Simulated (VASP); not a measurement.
All values below come from PBE GGA, VASP's PBE PAW potentials (set 64) (plane waves; VASP).

VASP input:

### KPOINTS
```
K-points
0
gamma
8 8 8
```

### POSCAR
```
MnSi
1.0
  4.3497220000   0.0000000000   0.0000000000
  0.0000000000   4.3497220000   0.0000000000
  0.0000000000   0.0000000000   4.3497220000
Mn Si
4 4
Cartesian
  1.5812979359   0.5935630641   3.7561589359
  0.5935630641   3.7561589359   1.5812979359
  3.7561589359   1.5812979359   0.5935630641
  2.7684240641   2.7684240641   2.7684240641
  2.8456751268   3.6789078732   0.6708141268
  3.6789078732   0.6708141268   2.8456751268
  0.6708141268   2.8456751268   3.6789078732
  1.5040468732   1.5040468732   1.5040468732
```

### INCAR
```
NELM = 100   ! most electronic steps
LWAVE = F
LMAXMIX = 4
LORBIT = 11   ! lm-projected
ENCUT = 300
ALGO = Normal   ! blocked Davidson
GGA = PE   ! PBE
LASPH = T   ! aspherical one-centre terms
SIGMA = 0.136
SYSTEM = MnSi
ISMEAR = 0   ! Gaussian
PREC = Accurate
LCHARG = F
ISPIN = 2   ! spin-polarised
LREAL = F   ! projection in real space or not
EDIFF = 1E-6   ! SCF stop (eV)
ISIF = 2   ! forces and stress, cell fixed
```

POTCAR, in this order: Mn_pv Si (PBE.64 set). Program: vasp_std. The INCAR's line for the spin-polarised start is left out here.

At this cut-off the stress carries a Pulay error, which pulls relaxed volumes low. The run has a spin-polarised start. Other spin orders were not tried in this run.

**Question.** Predict the energy per atom (σ→0), cell moment, pressure, largest force, band gap (on the k-mesh).

**Answer.** 
| Quantity | Value |
|---|---|
| energy per atom (σ→0) | -7.567 eV/atom |
| cell moment | 3.11 μB |
| band gap (on the k-mesh) | none (metal, semimetal or under 0.01 eV) |
| pressure | 29.61 GPa |
| largest force | 0.531 eV/Å |

**OSZICAR**
```
...
DAV:   9    -0.605581052148E+02    0.16742E-01   -0.17040E-01  9952   0.287E+00    0.127E+00
DAV:  10    -0.605635194778E+02   -0.54143E-02   -0.11732E-02  9536   0.820E-01    0.591E-01
DAV:  11    -0.605634916176E+02    0.27860E-04   -0.25783E-03 10000   0.237E-01    0.248E-01
DAV:  12    -0.605635883289E+02   -0.96711E-04   -0.36112E-04 10120   0.150E-01    0.995E-02
DAV:  13    -0.605635965871E+02   -0.82582E-05   -0.68023E-05  9752   0.682E-02    0.250E-02
DAV:  14    -0.605635998086E+02   -0.32215E-05   -0.65249E-06  9312   0.197E-02    0.105E-02
DAV:  15    -0.605635988672E+02    0.94145E-06   -0.16782E-06  6160   0.979E-03
   1 F= -.60563599E+02 E0= -.60536941E+02  d E =-.533160E-01  mag=     3.1068
```

The structure comes from a computed database's MnSi entry; how it stands against other phases isn't given here. The cell was not relaxed at this level: the entry's lattice was scaled by 0.97 on purpose, so its volume is 8.7 % below the entry's, with the fractional positions kept.
